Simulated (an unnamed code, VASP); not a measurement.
# W (linear W chain): VASP beside the unnamed code

One calculation is typed for both programs; each brings its own data sets. How far apart do they land? The cell is taken from a series of runs on this material, whose earlier steps may have relaxed, scaled, displaced or heated it; both programs get it as it stands.

Method: plane waves, with VASP 6.6.1 beside it; PBE, in the unnamed code.

**1. The starting structure**

The cell holds 1 atom: 1 W. Cell: a = 7.500 Å, b = 7.500 Å, c = 2.752 Å, α = 90.0°, β = 90.0°, γ = 90.0°. Vacuum lies along a and b. The structure's axis is c.

**2. The unnamed code: single point, PBE**

The unnamed code runs on its default PAW (the set named soft_2) files.

With cell and atoms fixed, the geometry can't cause a difference; cores, projectors, grids and the points listed under the comparison can.

File input.yaml:

```yaml
crystal:
  lattice:
    - [7.5, 0.0, 0.0]
    - [0.0, 7.5, 0.0]
    - [0.0, 0.0, 2.7516563737]
  atoms:
    - { symbol: W, position: [0.5, 0.5, 0.0], spin: 2.0 }
magnetization:
  spin_polarized: true
kpoints:
  mp_grid: { grid: [1, 1, 30] }
scf:
  occupations: { method: fermi_dirac, width: 0.05 }
hamiltonian:
  xc: pbe
output:
  transmission:
    e_range: [-2, 2]
    de: 0.035
    kmesh: [1, 1]
    reduced_basis: true
    leads: [[0, 0]]
  stress: true
```

The run is started by

```
$ dft run input.yaml --threads 4 --pin off --max-ram 8192MiB --backend cpu --events-out ev --progress --plain --runs-dir out
```

Numbers of over 12 decimals in the logs are rounded to 6 here.

Log:

```text
Engine: dft, aarch64-unknown-linux-gnu
Pseudopotentials: kind: paw
Pseudopotential: W, paw, valence charge 14, recommended cutoff 420 eV (normal), W.paw
Functional definition: PBE
  parameter kappa = 0.804
  parameter beta = 0.066725
  exchange = pbe_x(kappa = kappa, mu = beta*pi^2/3)
  correlation = pbe_c(beta = beta)
Crystal: 1 atoms, lattice volume = 154.781 Å³
Basis set: ecut = 420 eV, 3089 PW (Γ)
Bands: 12, of which v1, the nominal top of the filled ones, is band 7 counted from 1 (6 counted from 0)
Symmetry: 16 space group operations
Space group: P4/mmm (ITA 123), of the structure as read, at distance tolerance 5.4e-5 Å
Magnetic group: BNS 123.339 (UNI 999), of the structure as read, at distance tolerance 5.4e-5 Å
k-points: 16 of 30
Non-local potential: W, projectors of the file, l = 0: 3, l = 1: 2, l = 2: 2, l = 3: 1
PAW form: soft (Blöchl's): semilocal exchange-correlation on the pseudo side does not see the compensation charge
PAW one-centre angular grid: W, 590 points (default); XC on 64 Gauss nodes
Initial density: superposition of atomic densities (neutral atoms: chi_scale 0, normalization atom)
Starting moments: Σ|m| = 2 μB on 1 of 1 site
Initial wavefunctions: pseudopotential atomic-orbital guess
Functional: x = pbe(κ = 0.804, μ = 0.219515), c = pbe(β = 0.066725)
SCF iter   1: F=—  HF=-10378.211745 eV  |F-HF|=—  |Δ(HF+E_count)|=         —  Δρ=1.55e-2 (↑5.15e-3 ↓1.55e-2)  dr2=6.85e-1  dr2_m=8.92e-2  M=1.999 μB ∫|m|=1.999 μB  β_m=0.30  ethr=3.10e-3  ⟨swp⟩=5.4  Hψ=2141  notcnv=0
Mixer restart at iter 1: flushing history
preconditioner: auto → LDOS  [metal: Δε(μ)=0.008 eV  Ē_g=3.930 eV  σ=0.050 eV  W_gap=0.04  n_scr=12 (ndim 8)  ℏωp=7.3 eV  f_vac=0.606  D(μ)=3.21/eV (n_scr^D=20)]
spin=Collinear: LDOS preconditioning applied to the charge; magnetization (m = ρ↑ − ρ↓) channel mixes plain (no charge-response kernel on spin).
SCF iter   2: F=—  HF=-10378.190807 eV  |F-HF|=—  |Δ(HF+E_count)|=   2.09e-2  Δρ=1.06e-2 (↑4.61e-3 ↓1.06e-2)  dr2=3.06e-1  dr2_m=5.24e-2  M=2.156 μB ∫|m|=2.156 μB  β_m=0.58  ethr=3.10e-3  ⟨swp⟩=1.6  Hψ=669  notcnv=0
SCF iter   3: F=—  HF=-10378.243831 eV  |F-HF|=—  |Δ(HF+E_count)|=   5.30e-2  Δρ=4.64e-3 (↑4.64e-3 ↓3.89e-3)  dr2=1.61e-2  dr2_m=1.79e-2  M=2.550 μB ∫|m|=2.551 μB  β_m=0.79  ethr=2.19e-3  ⟨swp⟩=2.5  Hψ=656  notcnv=0  defer=4
SCF iter   4: F=—  HF=-10378.311124 eV  |F-HF|=—  |Δ(HF+E_count)|=   6.73e-2  Δρ=2.70e-3 (↑2.70e-3 ↓1.71e-3)  dr2=8.75e-3  dr2_m=6.33e-3  M=2.935 μB ∫|m|=2.935 μB  β_m=0.90  ethr=1.15e-4  ⟨swp⟩=2.5  Hψ=948  notcnv=0  defer=4
SCF iter   5: F=—  HF=-10378.321422 eV  |F-HF|=—  |Δ(HF+E_count)|=   1.03e-2  Δρ=2.02e-3 (↑2.02e-3 ↓1.37e-3)  dr2=4.70e-3  dr2_m=3.39e-3  M=3.100 μB ∫|m|=3.100 μB  β_m=0.95  ethr=6.25e-5  ⟨swp⟩=2.2  Hψ=666  notcnv=0  defer=4
SCF iter   6: F=—  HF=-10378.326893 eV  |F-HF|=—  |Δ(HF+E_count)|=   5.47e-3  Δρ=1.50e-3 (↑1.45e-3 ↓1.50e-3)  dr2=1.23e-3  dr2_m=2.63e-3  M=3.271 μB ∫|m|=3.271 μB  β_m=0.90  ethr=3.36e-5  ⟨swp⟩=2.2  Hψ=769  notcnv=0  defer=4
SCF iter   7: F=—  HF=-10378.327291 eV  |F-HF|=—  |Δ(HF+E_count)|=   3.98e-4  Δρ=1.62e-4 (↑1.62e-4 ↓1.26e-4)  dr2=4.86e-5  dr2_m=1.94e-5  M=3.230 μB ∫|m|=3.230 μB  β_m=0.87  ethr=8.79e-6  ⟨swp⟩=2.0  Hψ=718  notcnv=0  defer=4
SCF iter   8: F=—  HF=-10378.327372 eV  |F-HF|=—  |Δ(HF+E_count)|=   8.10e-5  Δρ=1.11e-4 (↑1.11e-4 ↓8.13e-5)  dr2=9.72e-6  dr2_m=1.20e-5  M=3.237 μB ∫|m|=3.237 μB  β_m=0.94  ethr=3.47e-7  ⟨swp⟩=2.0  Hψ=488  notcnv=0  defer=4
SCF iter   9: F=—  HF=-10378.327405 eV  |F-HF|=—  |Δ(HF+E_count)|=   3.26e-5  Δρ=1.25e-5 (↑1.02e-5 ↓1.25e-5)  dr2=1.87e-7  dr2_m=1.12e-7  M=3.246 μB ∫|m|=3.246 μB  β_m=0.97  ethr=6.94e-8  ⟨swp⟩=2.1  Hψ=604  notcnv=0  defer=4
SCF iter  10: F=—  HF=-10378.327406 eV  |F-HF|=—  |Δ(HF+E_count)|=   1.10e-6  Δρ=5.49e-6 (↑5.49e-6 ↓4.35e-6)  dr2=1.87e-8  dr2_m=3.06e-8  M=3.247 μB ∫|m|=3.247 μB  β_m=0.98  ethr=1.34e-9  ⟨swp⟩=3.0  Hψ=703  notcnv=0  defer=4
SCF iter  11: F=-10378.327406 eV  HF=-10378.327406 eV  |F-HF|=2.61e-9  |Δ(HF+E_count)|=   5.56e-8  Δρ=1.40e-6 (↑1.33e-6 ↓1.40e-6)  dr2=7.16e-10  dr2_m=2.19e-9  M=3.247 μB ∫|m|=3.247 μB  ethr=1.33e-10  ⟨swp⟩=3.0  Hψ=1356  notcnv=0
SCF 1 converged in 11 iterations: F = -10378.327406 eV  dr2 = 7.16e-10
  greatest PAW one-centre occupation: 1.000 electrons in one spin orbital (limit 2), on the W atom at site 0 (counted from 0), in its partial waves of l = 0
transmission: 8 of 48 steps passed
transmission: 12 of 48 steps passed
[...]
transmission: 48 of 48 steps passed
SCF converged after 11 iterations
Magnetization: 3.2472 μB (8.6236 up, 5.3764 down)
Absolute magnetization: 3.2472 μB (∫|ρ↑−ρ↓|, with the PAW one-centre terms)
Spin contamination: 0.0086 ħ² per cell (⟨S²⟩ above its minimum at these occupations)
Per-site moments (μB) at R_I (Å): [(2.007836, 1.135058)]
Free energy (F): -10378.327406 eV
Harris-Foulkes:  -10378.327406 eV  (|F-HF|=2.61e-9)
Internal energy: -10378.299558 eV  (E = F + TS)
E sigma→0 (E₀):  -10378.313482 eV
Entropy (-TS):   -0.027848 eV (-27.848 meV/atom)
Fermi energy:    -1.483191 eV
--- Per-component energies (eV) ---
  E_band       = -402.011491
  E_kinetic    = 442.255814
  E_local      = -2642.222227  (includes V_loc(G=0)·N_el)
  E_nonlocal   = 6.470099
  E_hartree    = 1073.843581
  E_xc         = -260.519184
  E_vxc        = -230.298794  (∫ρ·V_xc dr)
  E_paw        = -8563.479141  (= ΣΔE_a)
  E_vpaw       = -125.903492  (= ΣTr[D̂ρ^β])
  E_aug_tail   = -0.000062  (compensation charges beyond the density's cutoff)
  E_ewald      = -434.648438
  E_smearing   = -0.027848  (= −TS)
  E_closure    = -0.000000  (closes the sum)
  Σ components = -10378.327406   (vs F -10378.327406, Δ=0.00e0)
--- Stress (GPa, compression-positive) ---
       -0.153577       0.000000       0.000000
        0.000000      -0.153577       0.000000
        0.000000       0.000000      -4.652654
  P = ⅓ Tr σ = -1.6533 GPa (-16.533 kbar)
--- Band table (eV; the first three rows and the last of 32) ---
  k-point 0 ↑: bands = [... 3 lower, -39.3695, -5.9877, -3.3602, -2.4616, -2.4358, 0.2045, 0.2045, 0.8289, ... 1 higher]
  k-point 1 ↑: bands = [... 3 lower, -39.3790, -5.9362, -3.3404, -2.4519, -2.4263, 0.0701, 0.0701, 0.9409, ... 1 higher]
  k-point 2 ↑: bands = [... 3 lower, -39.4070, -5.7832, -3.2810, -2.4233, -2.3982, -0.2112, -0.2112, 1.1591, ... 1 higher]
  k-point 15 ↓: bands = [... 3 lower, -38.4274, -2.2843, -2.2843, 0.8203, 1.0176, 1.0266, 2.0476, 6.7332, ... 1 higher]
--- Transmission ---
  basis      : 497 plane waves across, 4 finite elements along
  points     : 1, standing for a mesh of 1 x 1
  filling    : by the input's occupations and mesh, since the crystals that have channels conduct as metals do. If one of these is a semiconductor, that mesh has misplaced its level
  energies   : 115 from -2.000000 to 1.990000 eV about the Fermi level, 0.035000 eV apart; the leads are filled to 0.000000 eV, and channels, transmission and decay are at -0.005000 eV
  crystal 0  : W1, at the sites [0, 0], period 2.7517 Å: whole cells are its period
    offset         : up to 0.0000 Å between an atom of the period and one for which it stands
    filled         : 2.3 meV over the level at which it is neutral
    channels       : 5.000000e0 up, 3.000000e0 down
    conductance    : 5.2247e14 S/m² at 300 K; may be off by some 0.0 % by where its bands' edges are placed, 0.4 % from the distance to neutral
```

Run time: 21 s. Hardware: 4 threads of Arm Neoverse V2, shared host.

**3. VASP: single point, PBE**

The same cell, functional, mesh and smearing now go to VASP, with its own data sets.

Lines of VASP's logs that name or quote its potential files are left out.

File INCAR:

```
SYSTEM = W
PREC = Accurate
ENCUT = 600
EDIFF = 1E-06
NELM = 200
ISMEAR = -1
SIGMA = 0.05
LREAL = .FALSE.
ALGO = Normal
GGA = PE
NBANDS = 11
ISPIN = 2
MAGMOM = 2.01
LASPH = .TRUE.
LMAXMIX = 4
LORBIT = 11
LWAVE = .FALSE.
LCHARG = .FALSE.
ISIF = 2
GGA_COMPAT = .FALSE.
```

File POSCAR:

```
W
1.0
    7.5000000000      0.0000000000      0.0000000000
    0.0000000000      7.5000000000      0.0000000000
    0.0000000000      0.0000000000      2.7516563737
W
1
Direct
    0.5000000000      0.5000000000      0.0000000000
```

File KPOINTS:

```
Automatic mesh
0
Gamma
1 1 30
0 0 0
```

PAW data sets: W (PBE family, release 64).

The run is started by

```
$ mpirun -np 1 vasp_std
```

Log:

```text
[banner, memory and clock lines left out]
running    1 mpi-ranks, on    1 nodes
 distrk:  each k-point on    1 cores,    1 groups
 distr:  one band on    1 cores,    1 groups

 POSCAR found type information on POSCAR W
 POSCAR found :  1 types and       1 ions
 LDA part: xc-table for (Slater+PW92), standard interpolation
 POSCAR, INCAR and KPOINTS ok, starting setup
 FFT: planning ... GRIDC
 FFT: planning ... GRID_SOFT
 FFT: planning ... GRID
 WAVECAR not read
 entering main loop
       N       E                     dE             d eps       ncg     rms          rms(c)
DAV:   1     0.161594387026E+02    0.16159E+02   -0.16715E+03   704   0.361E+02
DAV:   2    -0.452260299575E+01   -0.20682E+02   -0.18129E+02  1268   0.515E+01
DAV:   3    -0.665959296193E+01   -0.21370E+01   -0.20609E+01   891   0.194E+01
DAV:   4    -0.668597360585E+01   -0.26381E-01   -0.26345E-01   809   0.255E+00
DAV:   5    -0.668631530055E+01   -0.34169E-03   -0.34165E-03   865   0.250E-01    0.609E+00
DAV:   6    -0.634071299618E+01    0.34560E+00   -0.82081E-01   775   0.328E+00    0.255E+00
DAV:   7    -0.634437986899E+01   -0.36669E-02   -0.32596E-01   720   0.211E+00    0.135E+00
DAV:   8    -0.636561334803E+01   -0.21233E-01   -0.26345E-02   713   0.698E-01    0.968E-01
DAV:   9    -0.641365743119E+01   -0.48044E-01   -0.32354E-02   817   0.884E-01    0.554E-01
DAV:  10    -0.644890802767E+01   -0.35251E-01   -0.89946E-03   760   0.514E-01    0.271E-01
DAV:  11    -0.645640511651E+01   -0.74971E-02   -0.35245E-03   772   0.290E-01    0.108E-01
DAV:  12    -0.645771093399E+01   -0.13058E-02   -0.12932E-03   723   0.152E-01    0.585E-02
DAV:  13    -0.645779224521E+01   -0.81311E-04   -0.22731E-04   759   0.893E-02    0.371E-02
DAV:  14    -0.645783791250E+01   -0.45667E-04   -0.11146E-04   710   0.655E-02    0.128E-02
DAV:  15    -0.645780182981E+01    0.36083E-04   -0.70362E-05   704   0.454E-02    0.155E-02
DAV:  16    -0.645784500680E+01   -0.43177E-04   -0.72643E-05   704   0.403E-02    0.712E-03
DAV:  17    -0.645788347386E+01   -0.38467E-04   -0.99773E-05   704   0.446E-02    0.520E-03
DAV:  18    -0.645788429650E+01   -0.82264E-06   -0.36731E-06   751   0.123E-02
   1 F= -.64578843E+01 E0= -.64435999E+01  d E =-.285689E-01  mag=     3.2433
```

From OUTCAR (step 3):

```text
ion  position               nearest neighbor table
   1  0.500  0.500  0.000-

  LATTYP: Found a simple tetragonal cell.
 ALAT       =     7.5000000000
 C/A-ratio  =     0.3668875165

 Subroutine GETGRP returns: Found 16 space group operations
 (whereof 16 operations were pure point group operations)

The static configuration has the point symmetry D_4h.

 Found     16 irreducible k-points:

   k-points           NKPTS =     16   k-points in BZ     NKDIM =     16   number of bands    NBANDS=     11

   dimension x,y,z NGX =    60 NGY =   60 NGZ =   24
   dimension x,y,z NGXF=   120 NGYF=  120 NGZF=   48

   ENCUT  =  600.0 eV  44.10 Ry    6.64 a.u.  14.98 14.98  5.50*2*pi/ulx,y,z

   NELECT =       6.0000    total number of electrons

 k-points in reciprocal lattice and weights: Automatic mesh
   0.00000000  0.00000000  0.00000000       0.033
   0.00000000  0.00000000  0.03333333       0.067
   0.00000000  0.00000000  0.06666667       0.067
   0.00000000  0.00000000  0.10000000       0.067
   0.00000000  0.00000000  0.13333333       0.067
   0.00000000  0.00000000  0.16666667       0.067
   0.00000000  0.00000000  0.20000000       0.067
   0.00000000  0.00000000  0.23333333       0.067
   0.00000000  0.00000000  0.26666667       0.067
[...]
0.00000000  0.00000000  0.46666667       0.067
   0.00000000  0.00000000  0.50000000       0.033

 average (electrostatic) potential at core
       1 -48.3468

 E-fermi :  -3.0267

 spin component 1
 k-point     1 :       0.0000    0.0000    0.0000
  band No.  band energies     occupation
      1      -7.5184      1.00000
      2      -4.8895      1.00000
      3      -3.9974      1.00000
      4      -3.9720      1.00000
      5      -1.3133      0.00000
      6      -1.3133      0.00000
      7      -0.7410      0.00000
      8      -0.7410      0.00000
      9       0.8090      0.00000
    ...

 k-point     2 :       0.0000    0.0000    0.0333
  band No.  band energies     occupation
      1      -7.4673      1.00000
      2      -4.8699      1.00000
      3      -3.9878      1.00000
      4      -3.9626      1.00000
      5      -1.4567      0.00000
      6      -1.4567      0.00000
      7      -0.6195      0.00000
      8      -0.6195      0.00000
      9       0.8294      0.00000
    ...

 k-point     3 :       0.0000    0.0000    0.0667
  band No.  band energies     occupation
      1      -7.3154      1.00000
      2      -4.8109      1.00000
      3      -3.9592      1.00000
      4      -3.9347      1.00000
      5      -1.7459      0.00000
      6      -1.7459      0.00000
      7      -0.3915      0.00000
      8      -0.3915      0.00000
      9       0.8905      0.00000
    ...

 k-point     4 :       0.0000    0.0000    0.1000
  band No.  band energies     occupation
      1      -7.0668      1.00000
      2      -4.7116      1.00000
      3      -3.9126      1.00000
      4      -3.8890      1.00000
      5      -2.0831      0.00000
      6      -2.0831      0.00000
      7      -0.1433      0.00000
      8      -0.1433      0.00000
      9       0.9922      0.00000
    ...

 k-point     5 :       0.0000    0.0000    0.1333
  band No.  band energies     occupation
      1      -6.7290      1.00000
      2      -4.5704      1.00000
      3      -3.8493      1.00000
      4      -3.8271      1.00000
      5      -2.4415      0.00001
      6      -2.4415      0.00001
      7       0.1144      0.00000
      8       0.1144      0.00000
      9       1.1346      0.00000
    ...

 k-point     6 :       0.0000    0.0000    0.1667
  band No.  band energies     occupation
      1      -6.3142      1.00000
      2      -4.3835      1.00000
      3      -3.7713      1.00000
      4      -3.7507      1.00000
      5      -2.8065      0.01210
      6      -2.8065      0.01210
      7       0.3842      0.00000
      8       0.3842      0.00000
      9       1.3177      0.00000
    ...

  Total       -0.1493781     -0.1493781     -4.6908347      0.0000000      0.0000000      0.0000000
  in kB       -1.5462543     -1.5462543    -48.5561215      0.0000000      0.0000000      0.0000000
  external PRESSURE =     -17.2162100 kB  Pullay stress =       0.0000000 kB

  energy-cutoff  :      600.00
  volume of cell :      154.78
      direct lattice vectors                 reciprocal lattice vectors
     7.500000000  0.000000000  0.000000000     0.133333333  0.000000000  0.000000000
     0.000000000  7.500000000  0.000000000     0.000000000  0.133333333  0.000000000
     0.000000000  0.000000000  2.751656374     0.000000000  0.000000000  0.363417471

 POSITION                                       TOTAL-FORCE (eV/Angst)
 -----------------------------------------------------------------------------------
      3.75000      3.75000      0.00000         0.000000      0.000000      0.000000
 -----------------------------------------------------------------------------------
    total drift:                                0.000000      0.000000     -0.000000

  FREE ENERGIE OF THE ION-ELECTRON SYSTEM (eV)
  ---------------------------------------------------
  free  energy   TOTEN  =        -6.4578842965 eV

  energy  without entropy=       -6.4293154366  energy(sigma->0) =       -6.44359987

 total charge
# of ion       s       p       d       tot
------------------------------------------
    1        0.675   0.128   3.803   4.606

 magnetization (x)
# of ion       s       p       d       tot
------------------------------------------
    1        0.190   0.031   2.313   2.534

[... 6 further parts left out ...]
```

**4. Differences**

Known differences besides the potentials themselves: VASP starts from the moments at which the unnamed code ended; the data sets hold 14 valence electrons in the unnamed code (on its default PAW (the set named soft_2) files) and 6 in VASP; the cutoff is 420 eV in the unnamed code and 600 eV in VASP; site moments are counted in spheres of each program's own size. Total energies have different zeros and are not compared.

Compared:

| quantity | unnamed code | VASP | difference |
| --- | --- | --- | --- |
| pressure (GPa) | -1.65 | -1.72 | +0.07 |
| total moment (μB) | 3.25 | 3.24 | 0.00 |
| moment on W1 (μB) | 2.01 | 2.53 | -0.53 |

**5. Results**

| Quantity | Value |
| --- | --- |
| difference in total moment (single point, PBE) | 0.0039 μB |

In words: The difference in total moment is 0.0039 μB (single point, PBE). The data sets hold unlike numbers of valence electrons (14 in the unnamed code and 6 in VASP), so part of the differences may come from the potentials. How closely two codes agree says nothing of how well the functional describes the real material.

[Lines on the potential files, build, host, timing and source positions are cut from VASP's logs without a mark.]

[Logs are printed without paths, hosts, clocks, repeated set-up lines and the standing remarks that a program may print on its own settings, such as how far it seeks lower states.]

[Hosts, paths, dates, database ids (printed as entryN), source tags and the programs' standing remarks are cut or masked in the printed files.]

[VASP runs that did not converge can be left out without a line of their own.]
